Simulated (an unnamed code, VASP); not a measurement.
# InSe in two plane-wave programs, part 2 of 3

Aim: how closely do two programs agree when they are given the same cell, functional and k mesh? The cell is taken from a series of runs on this material, whose earlier steps may have relaxed, scaled, displaced or heated it; both programs get it as it stands.

VASP 6.6.1 and the unnamed code.

So far: The structure; the unnamed code: zone-centre phonons, PBEsol, pair 1.

## (3) VASP: zone-centre phonons, PBEsol, pair 1

Level of this step: PBEsol; plane waves and PAW (In_d, Se) (VASP).

The same cell, functional and mesh now go to VASP, with its own data sets.

Lines of VASP's logs that name or quote its potential files are left out.

INCAR

```
SYSTEM = InSe
PREC = Accurate
ENCUT = 500
EDIFF = 1E-08
NELM = 120
ISMEAR = 0
SIGMA = 0.01
LREAL = .FALSE.
ALGO = Normal
GGA = PS
NBANDS = 25
LORBIT = 11
LWAVE = .FALSE.
LCHARG = .FALSE.
ISIF = 2
IBRION = 8
LASPH = .TRUE.
GGA_COMPAT = .FALSE.
EFERMI = MIDGAP
NELMDL = -8
KPAR = 2
```

POSCAR

```
InSe
1.0
    3.9561252027      0.0000000000      0.0000000000
   -1.9780626014      3.4261049261      0.0000000000
    0.0000000000      0.0000000000     34.0999600000
In Se
2 2
Direct
    0.3333333333      0.6666666667      0.3632098756
    0.3333333333      0.6666666667      0.2819521715
    0.6666666666      0.3333333334      0.4014884398
    0.6666666666      0.3333333334      0.2436736073
```

KPOINTS

```
Automatic mesh
0
Gamma
9 9 1
0 0 0
```

Potentials, in the order of the species: In_d and Se (PBE family, release 64).

On the command line:

```sh
> mpirun -np 2 vasp_std
```

Output:

```text
[banner, memory and clock lines left out]
running    2 mpi-ranks, on    1 nodes
 distrk:  each k-point on    1 cores,    2 groups
 distr:  one band on    1 cores,    1 groups

 POSCAR found type information on POSCAR InSe
 POSCAR found :  2 types and       4 ions
|                                                                             |
|               ----> ADVICE to this user running VASP <----                  |
|                                                                             |
|     You enforced a specific xc type in the INCAR file but a different       |
|     [... a line on the potential file left out ...]
|     I HOPE YOU KNOW WHAT YOU ARE DOING!                                     |
|                                                                             |

 LDA part: xc-table for (Slater+PW92), standard interpolation
 POSCAR, INCAR and KPOINTS ok, starting setup
 FFT: planning ... GRIDC
 FFT: planning ... GRID_SOFT
 FFT: planning ... GRID
 WAVECAR not read
 entering main loop
       N       E                     dE             d eps       ncg     rms          rms(c)
DAV:   1     0.300079942112E+03    0.30008E+03   -0.14430E+04   672   0.113E+03
DAV:   2     0.187236067435E+02   -0.28136E+03   -0.27684E+03   707   0.285E+02
DAV:   3    -0.149025148784E+02   -0.33626E+02   -0.32910E+02   799   0.123E+02
DAV:   4    -0.159978229793E+02   -0.10953E+01   -0.10930E+01   742   0.273E+01
DAV:   5    -0.160362570974E+02   -0.38434E-01   -0.38427E-01   934   0.463E+00
DAV:   6    -0.160369596489E+02   -0.70255E-03   -0.70254E-03   910   0.572E-01
DAV:   7    -0.160369758204E+02   -0.16172E-04   -0.16171E-04   935   0.762E-02
DAV:   8    -0.160369763379E+02   -0.51747E-06   -0.51760E-06   911   0.139E-02    0.660E+00
DAV:   9    -0.155952732353E+02    0.44170E+00   -0.96301E-01   804   0.169E+01    0.398E+00
DAV:  10    -0.155575630137E+02    0.37710E-01   -0.45498E-01   894   0.566E+00    0.776E-01
DAV:  11    -0.155520748445E+02    0.54882E-02   -0.49110E-02   918   0.278E+00    0.562E-01
DAV:  12    -0.155519642289E+02    0.11062E-03   -0.64429E-03   698   0.416E-01    0.120E-01
DAV:  13    -0.155518383391E+02    0.12589E-03   -0.47767E-04   951   0.245E-01    0.602E-02
DAV:  14    -0.155517715215E+02    0.66818E-04   -0.26624E-04   734   0.860E-02    0.232E-02
[...]
DAV:  24    -0.155520098174E+02   -0.11326E-05   -0.15005E-08   589   0.584E-04    0.228E-04
DAV:  25    -0.155520115298E+02   -0.17124E-05   -0.34111E-08   523   0.427E-04    0.695E-05
DAV:  26    -0.155520122822E+02   -0.75235E-06   -0.10330E-08   555   0.387E-04    0.939E-05
DAV:  27    -0.155520125701E+02   -0.28793E-06   -0.16396E-09   514   0.151E-04    0.431E-05
DAV:  28    -0.155520127334E+02   -0.16334E-06   -0.14672E-10   507   0.115E-04    0.408E-05
DAV:  29    -0.155520127814E+02   -0.47932E-07    0.85808E-10   478   0.132E-04    0.134E-05
DAV:  30    -0.155520127964E+02   -0.15053E-07    0.10188E-09   448   0.522E-05    0.170E-05
DAV:  31    -0.155520128022E+02   -0.57571E-08    0.10476E-09   392   0.350E-05
   1 F= -.15552013E+02 E0= -.15552013E+02  d E =0.000000E+00
 Linear response reoptimize wavefunctions to high precision
DAV:   1    -0.155520128047E+02   -0.24866E-08    0.10687E-09   417   0.263E-05
DAV:   2    -0.155520128047E+02   -0.29104E-10    0.10710E-09   400   0.152E-05
DAV:   3    -0.155520128046E+02    0.69122E-10    0.10673E-09   362   0.863E-06
 Linear response DOF=           4
 Linear response progress:
  Degree of freedom:   1/  4
       N       E                     dE             d eps       ncg     rms          rms(c)
RMM:   1    -0.231233373681E+00   -0.23123E+00   -0.90228E-02  2886   0.442E+00
RMM:   2    -0.233043725205E+00   -0.18104E-02   -0.18077E-02  3248   0.108E+00    0.967E-02
RMM:   3    -0.233178361914E+00   -0.13464E-03   -0.24864E-03  3687   0.352E-01    0.365E-02
RMM:   4    -0.233088764181E+00    0.89598E-04   -0.24528E-04  3765   0.119E-01    0.284E-02
RMM:   5    -0.233076030938E+00    0.12733E-04   -0.26144E-05  3830   0.442E-02    0.602E-03
RMM:   6    -0.233066625727E+00    0.94052E-05   -0.85667E-06  4092   0.189E-02    0.237E-03
RMM:   7    -0.233062430426E+00    0.41953E-05    0.13427E-05  4029   0.652E-03    0.151E-03
RMM:   8    -0.233056596954E+00    0.58335E-05    0.27304E-06  3852   0.319E-03    0.693E-04
RMM:   9    -0.233059465698E+00   -0.28687E-05    0.19345E-06  4120   0.164E-03    0.373E-04
RMM:  10    -0.233059714360E+00   -0.24866E-06    0.17841E-06  4447   0.820E-04    0.330E-04
RMM:  11    -0.233059479949E+00    0.23441E-06    0.90506E-07  4073   0.457E-04    0.231E-04
RMM:  12    -0.233059259498E+00    0.22045E-06    0.33770E-07  3867   0.271E-04    0.117E-04
RMM:  13    -0.233059527847E+00   -0.26835E-06    0.33844E-07  4083   0.181E-04    0.599E-05
RMM:  14    -0.233059588430E+00   -0.60583E-07    0.87720E-08  4135   0.106E-04    0.364E-05
RMM:  15    -0.233059602683E+00   -0.14253E-07    0.10787E-07  4168   0.693E-05    0.416E-05
RMM:  16    -0.233059610115E+00   -0.74325E-08    0.59900E-08  4048   0.505E-05    0.241E-05
 first order change of Fermi-energy   0.23343E-05
 force on displaced ion       1 direction 1 :  -5.160  -0.000   0.000
 Linear response progress:
  Degree of freedom:   2/  4
       N       E                     dE             d eps       ncg     rms          rms(c)
RMM:   1    -0.252596769563E+00   -0.25260E+00   -0.91686E-02   829   0.457E+00
RMM:   2    -0.254527323927E+00   -0.19306E-02   -0.22210E-02   935   0.119E+00    0.138E-01
RMM:   3    -0.254491318509E+00    0.36005E-04   -0.31085E-03  1105   0.428E-01    0.617E-02
RMM:   4    -0.254292607156E+00    0.19871E-03   -0.31533E-04  1131   0.129E-01    0.436E-02
RMM:   5    -0.254161974317E+00    0.13063E-03   -0.12276E-04  1104   0.557E-02    0.159E-02
RMM:   6    -0.254134584553E+00    0.27390E-04   -0.80296E-05  1146   0.246E-02    0.619E-03
RMM:   7    -0.254130239643E+00    0.43449E-05    0.83444E-05  1127   0.867E-03    0.337E-03
RMM:   8    -0.254145388111E+00   -0.15148E-04    0.27881E-05  1122   0.483E-03    0.193E-03
RMM:   9    -0.254149739133E+00   -0.43510E-05   -0.16522E-05  1176   0.188E-03    0.162E-03
RMM:  10    -0.254148108378E+00    0.16308E-05   -0.10568E-05  1053   0.137E-03    0.129E-03
RMM:  11    -0.254145333853E+00    0.27745E-05   -0.36305E-06  1132   0.781E-04    0.943E-04
RMM:  12    -0.254145088261E+00    0.24559E-06   -0.13726E-06  1023   0.454E-04    0.208E-04
RMM:  13    -0.254145117221E+00   -0.28960E-07   -0.57538E-07  1115   0.357E-04    0.305E-04
RMM:  14    -0.254145138153E+00   -0.20932E-07    0.43430E-07  1164   0.197E-04    0.390E-04
RMM:  15    -0.254145302842E+00   -0.16469E-06    0.21245E-07  1139   0.158E-04    0.294E-04
RMM:  16    -0.254145294594E+00    0.82475E-08   -0.34613E-07  1173   0.859E-05    0.185E-04
RMM:  17    -0.254145208807E+00    0.85787E-07    0.29625E-09  1166   0.572E-05    0.741E-05
RMM:  18    -0.254145190432E+00    0.18375E-07   -0.87672E-09  1196   0.416E-05    0.321E-05
RMM:  19    -0.254145175387E+00    0.15045E-07    0.95890E-08  1172   0.351E-05    0.281E-06
RMM:  20    -0.254145177256E+00   -0.18694E-08    0.17578E-08  1202   0.320E-05    0.149E-05
 first order change of Fermi-energy   0.40291E+00
 force on displaced ion       1 direction 3 :   0.000  -0.000 -12.093
 Linear response progress:
  Degree of freedom:   3/  4
       N       E                     dE             d eps       ncg     rms          rms(c)
RMM:   1    -0.817791003016E-01   -0.81779E-01    0.78064E-02  4158   0.150E+00
RMM:   2    -0.794586291957E-01    0.23205E-02   -0.21160E-03  3089   0.523E-01    0.115E-01
RMM:   3    -0.800243336530E-01   -0.56570E-03   -0.10430E-03  3772   0.199E-01    0.484E-02
RMM:   4    -0.802171347244E-01   -0.19280E-03   -0.14695E-04  3801   0.679E-02    0.154E-02
RMM:   5    -0.802776440523E-01   -0.60509E-04   -0.93461E-06  3956   0.195E-02    0.665E-03
RMM:   6    -0.802737474293E-01    0.38966E-05   -0.70144E-07  3923   0.645E-03    0.221E-03
RMM:   7    -0.802741107325E-01   -0.36330E-06   -0.59817E-07  4039   0.231E-03    0.766E-04
RMM:   8    -0.802766677142E-01   -0.25570E-05   -0.10831E-07  3978   0.996E-04    0.285E-04
RMM:   9    -0.802771621480E-01   -0.49443E-06    0.86415E-07  4243   0.332E-04    0.110E-04
RMM:  10    -0.802770696013E-01    0.92547E-07   -0.18415E-07  4102   0.132E-04    0.205E-05
RMM:  11    -0.802770622737E-01    0.73276E-08    0.76706E-09  4329   0.650E-05    0.203E-05
 first order change of Fermi-energy   0.46681E-05
 force on displaced ion       3 direction 1 :  -5.386  -0.001  -0.000
 Linear response progress:
  Degree of freedom:   4/  4
       N       E                     dE             d eps       ncg     rms          rms(c)
RMM:   1    -0.113437126641E+00   -0.11344E+00    0.93162E-02  1163   0.157E+00
RMM:   2    -0.111770172006E+00    0.16670E-02   -0.18779E-03   916   0.501E-01    0.132E-01
RMM:   3    -0.111858764453E+00   -0.88592E-04   -0.10596E-03  1071   0.211E-01    0.516E-02
RMM:   4    -0.111821297155E+00    0.37467E-04   -0.17534E-04  1154   0.627E-02    0.240E-02
RMM:   5    -0.111798867304E+00    0.22430E-04   -0.79236E-05  1126   0.332E-02    0.877E-03
RMM:   6    -0.111783796952E+00    0.15070E-04   -0.51424E-05  1089   0.119E-02    0.687E-03
RMM:   7    -0.111777346966E+00    0.64500E-05    0.10129E-06  1164   0.387E-03    0.545E-03
RMM:   8    -0.111778609931E+00   -0.12630E-05    0.59638E-06  1013   0.285E-03    0.298E-03
RMM:   9    -0.111778108623E+00    0.50131E-06   -0.41653E-06  1184   0.164E-03    0.398E-04
RMM:  10    -0.111777963161E+00    0.14546E-06   -0.12334E-06  1158   0.468E-04    0.413E-04
RMM:  11    -0.111778434937E+00   -0.47178E-06    0.71535E-07   964   0.383E-04    0.257E-04
RMM:  12    -0.111780035286E+00   -0.16003E-05   -0.80799E-07  1108   0.801E-04    0.464E-04
RMM:  13    -0.111780028796E+00    0.64906E-08   -0.68007E-07  1146   0.168E-04    0.214E-04
RMM:  14    -0.111780950010E+00   -0.92121E-06    0.36600E-07  1158   0.473E-04    0.809E-04
RMM:  15    -0.111781716364E+00   -0.76635E-06    0.67223E-07  1141   0.371E-04    0.885E-04
RMM:  16    -0.111781730283E+00   -0.13919E-07   -0.27586E-07  1105   0.225E-04    0.264E-04
RMM:  17    -0.111781744575E+00   -0.14292E-07   -0.16954E-07  1020   0.123E-04    0.108E-04
RMM:  18    -0.111781701306E+00    0.43269E-07   -0.19560E-07  1105   0.140E-04    0.160E-04
RMM:  19    -0.111781674233E+00    0.27073E-07    0.16636E-08  1079   0.531E-05    0.104E-04
RMM:  20    -0.111781655420E+00    0.18813E-07    0.27369E-08  1049   0.590E-05    0.327E-05
RMM:  21    -0.111781640473E+00    0.14948E-07    0.33904E-08  1165   0.377E-05    0.449E-06
RMM:  22    -0.111781636139E+00    0.43334E-08    0.30880E-09  1157   0.236E-05    0.158E-05
 first order change of Fermi-energy  -0.53818E+00
 force on displaced ion       3 direction 3 :  -0.000  -0.000  -7.132
 Linear response finished
```

OUTCAR, selected parts (step 3):

```text
ion  position               nearest neighbor table
   1  0.333  0.667  0.363-   3 2.63   3 2.63   3 2.63   2 2.77
   2  0.333  0.667  0.282-   4 2.63   4 2.63   4 2.63   1 2.77
   3  0.667  0.333  0.401-   1 2.63   1 2.63   1 2.63
   4  0.667  0.333  0.244-   2 2.63   2 2.63   2 2.63

  LATTYP: Found a hexagonal cell.
 ALAT       =     3.9561252027
 C/A-ratio  =     8.6195350887

 Subroutine GETGRP returns: Found 12 space group operations
 (whereof  6 operations were pure point group operations)

The static configuration has the point symmetry C_3v.
 The point group associated with its full space group is D_3h.

 Found     12 irreducible k-points:

   k-points           NKPTS =     12   k-points in BZ     NKDIM =     12   number of bands    NBANDS=     25

   dimension x,y,z NGX =    30 NGY =   30 NGZ =  250
   dimension x,y,z NGXF=    60 NGYF=   60 NGZF=  500

   ENCUT  =  500.0 eV  36.75 Ry    6.06 a.u.   7.21  7.21 62.17*2*pi/ulx,y,z

   NELECT =      38.0000    total number of electrons

 k-points in reciprocal lattice and weights: Automatic mesh
   0.00000000  0.00000000  0.00000000       0.012
   0.11111111  0.00000000  0.00000000       0.074
   0.22222222  0.00000000  0.00000000       0.074
   0.33333333  0.00000000  0.00000000       0.074
   0.44444444  0.00000000  0.00000000       0.074
   0.11111111  0.11111111  0.00000000       0.074
   0.22222222  0.11111111  0.00000000       0.148
   0.33333333  0.11111111  0.00000000       0.148
   0.44444444  0.11111111  0.00000000       0.074
   0.22222222  0.22222222  0.00000000       0.074
   0.33333333  0.22222222  0.00000000       0.148
   0.33333333  0.33333333  0.00000000       0.025

 average (electrostatic) potential at core
       1-103.8744       2-103.8744       3 -60.8704       4 -60.8704

  Total        0.6641923      0.6641923      0.0307315     -0.0000000      0.0000000      0.0000000
  in kB        2.3023953      2.3023953      0.1065296     -0.0000000      0.0000000      0.0000000
  external PRESSURE =       1.5704400 kB  Pullay stress =       0.0000000 kB

  energy-cutoff  :      500.00
  volume of cell :      462.19
      direct lattice vectors                 reciprocal lattice vectors
     3.956125203  0.000000000  0.000000000     0.252772586  0.145938321  0.000000000
    -1.978062601  3.426104926  0.000000000     0.000000000  0.291876642  0.000000000
     0.000000000  0.000000000 34.099960000     0.000000000  0.000000000  0.029325548

 POSITION                                       TOTAL-FORCE (eV/Angst)
 -----------------------------------------------------------------------------------
     -0.00000      2.28407     12.38544        -0.000000      0.000000     -0.019412
     -0.00000      2.28407      9.61456        -0.000000     -0.000000      0.019412
      1.97806      1.14203     13.69074         0.000000      0.000000      0.019828
      1.97806      1.14203      8.30926         0.000000      0.000000     -0.019828
 -----------------------------------------------------------------------------------
    total drift:                                0.000000     -0.000000      0.000141

 Eigenvectors and eigenvalues of the dynamical matrix
 ----------------------------------------------------

   1 f  =    6.926152 THz    43.518296 2PiTHz  231.031559 cm-1    28.644250 meV
             X         Y         Z           dx          dy          dz
     -0.000000  2.284070 12.385442    -0.000000    0.000000    0.586296
     -0.000000  2.284070  9.614558    -0.000000    0.000000   -0.586296
      1.978063  1.142035 13.690740     0.000000   -0.000000   -0.395294
      1.978063  1.142035  8.309260     0.000000   -0.000000    0.395294

   2 f  =    6.110840 THz    38.395541 2PiTHz  203.835684 cm-1    25.272393 meV
             X         Y         Z           dx          dy          dz
     -0.000000  2.284070 12.385442    -0.000000   -0.000000    0.452281
     -0.000000  2.284070  9.614558    -0.000000   -0.000000    0.452281
      1.978063  1.142035 13.690740     0.000000    0.000000   -0.543546
      1.978063  1.142035  8.309260     0.000000    0.000000   -0.543546

   3 f  =    5.264164 THz    33.075721 2PiTHz  175.593626 cm-1    21.770825 meV
             X         Y         Z           dx          dy          dz
     -0.000000  2.284070 12.385442    -0.285478    0.347805   -0.000000
     -0.000000  2.284070  9.614558    -0.285478    0.347805    0.000000
      1.978063  1.142035 13.690740     0.346070   -0.421627    0.000000
      1.978063  1.142035  8.309260     0.346070   -0.421627    0.000000

   4 f  =    5.264164 THz    33.075721 2PiTHz  175.593626 cm-1    21.770825 meV
             X         Y         Z           dx          dy          dz
     -0.000000  2.284070 12.385442    -0.347805   -0.285478    0.000000
     -0.000000  2.284070  9.614558    -0.347805   -0.285478   -0.000000
      1.978063  1.142035 13.690740     0.421627    0.346070    0.000000
      1.978063  1.142035  8.309260     0.421627    0.346070    0.000000

   5 f  =    5.150398 THz    32.360903 2PiTHz  171.798775 cm-1    21.300324 meV
             X         Y         Z           dx          dy          dz
     -0.000000  2.284070 12.385442     0.276563   -0.336943   -0.000000
     -0.000000  2.284070  9.614558    -0.276563    0.336943    0.000000
      1.978063  1.142035 13.690740    -0.353236    0.430356    0.000000
      1.978063  1.142035  8.309260     0.353236   -0.430356    0.000000

   6 f  =    5.150398 THz    32.360903 2PiTHz  171.798775 cm-1    21.300324 meV
             X         Y         Z           dx          dy          dz
     -0.000000  2.284070 12.385442     0.336943    0.276563   -0.000000
     -0.000000  2.284070  9.614558    -0.336943   -0.276563   -0.000000
      1.978063  1.142035 13.690740    -0.430356   -0.353236    0.000000
      1.978063  1.142035  8.309260     0.430356    0.353236    0.000000

   7 f  =    3.212035 THz    20.181808 2PiTHz  107.141939 cm-1    13.283901 meV
             X         Y         Z           dx          dy          dz
     -0.000000  2.284070 12.385442     0.000000   -0.000000   -0.395294
     -0.000000  2.284070  9.614558    -0.000000    0.000000    0.395294
      1.978063  1.142035 13.690740    -0.000000   -0.000000   -0.586296
      1.978063  1.142035  8.309260     0.000000    0.000000    0.586296

   8 f  =    1.033863 THz     6.495951 2PiTHz   34.485948 cm-1     4.275711 meV
             X         Y         Z           dx          dy          dz
     -0.000000  2.284070 12.385442    -0.353234    0.430358    0.000000
     -0.000000  2.284070  9.614558     0.353234   -0.430358    0.000000
      1.978063  1.142035 13.690740    -0.276562    0.336945    0.000000
      1.978063  1.142035  8.309260     0.276562   -0.336945    0.000000

   9 f  =    1.033863 THz     6.495951 2PiTHz   34.485948 cm-1     4.275711 meV
             X         Y         Z           dx          dy          dz
     -0.000000  2.284070 12.385442     0.430358    0.353234   -0.000000
     -0.000000  2.284070  9.614558    -0.430358   -0.353234   -0.000000
      1.978063  1.142035 13.690740     0.336945    0.276562   -0.000000
      1.978063  1.142035  8.309260    -0.336945   -0.276562   -0.000000

  10 f/i=    0.010217 THz     0.064193 2PiTHz    0.340791 cm-1     0.042253 meV
             X         Y         Z           dx          dy          dz
     -0.000000  2.284070 12.385442     0.000000    0.000000    0.543546
     -0.000000  2.284070  9.614558     0.000000    0.000000    0.543546
      1.978063  1.142035 13.690740     0.000000    0.000000    0.452281
      1.978063  1.142035  8.309260     0.000000    0.000000    0.452281

  11 f/i=    0.013615 THz     0.085544 2PiTHz    0.454140 cm-1     0.056306 meV
             X         Y         Z           dx          dy          dz
     -0.000000  2.284070 12.385442     0.381931    0.389438   -0.000000
     -0.000000  2.284070  9.614558     0.381931    0.389438   -0.000000
      1.978063  1.142035 13.690740     0.315060    0.321253   -0.000000
      1.978063  1.142035  8.309260     0.315060    0.321253   -0.000000

  12 f/i=    0.013615 THz     0.085544 2PiTHz    0.454140 cm-1     0.056306 meV
             X         Y         Z           dx          dy          dz
     -0.000000  2.284070 12.385442    -0.389438    0.381931    0.000000
     -0.000000  2.284070  9.614558    -0.389438    0.381931    0.000000
      1.978063  1.142035 13.690740    -0.321253    0.315060    0.000000
      1.978063  1.142035  8.309260    -0.321253    0.315060    0.000000

 ELASTIC MODULI CONTR FROM IONIC RELAXATION (kBar)
 Direction    XX          YY          ZZ          XY          YZ          ZX
 --------------------------------------------------------------------------------
 XX         -86.6999    -32.7297    -68.2950      0.0000      0.0000     -0.0000
 YY         -32.7297    -86.6999    -68.2950      0.0000     -0.0000      0.0000
 ZZ         -68.2950    -68.2950   -230.1030      0.0000      0.0000      0.0000
 XY           0.0000      0.0000      0.0000    -26.9851      0.0000      0.0000
 YZ          -0.0000     -0.0000      0.0000      0.0000    -80.5233      0.0000
 ZX          -0.0000      0.0000      0.0000      0.0000      0.0000   -102.1844
 --------------------------------------------------------------------------------
```

Energies printed during the response cycles are not total energies of the cell.

[end of part 2 of 3]

[Lines on the potential files, build, host, timing and source positions are cut from VASP's logs without a mark.]

[Logs are printed without paths, hosts, clocks, repeated set-up lines and the standing remarks that a program may print on its own settings, such as how far it seeks lower states.]

[Hosts, paths, dates, database ids (printed as entryN), source tags and the programs' standing remarks are cut or masked in the printed files.]

[VASP runs that did not converge can be left out without a line of their own.]
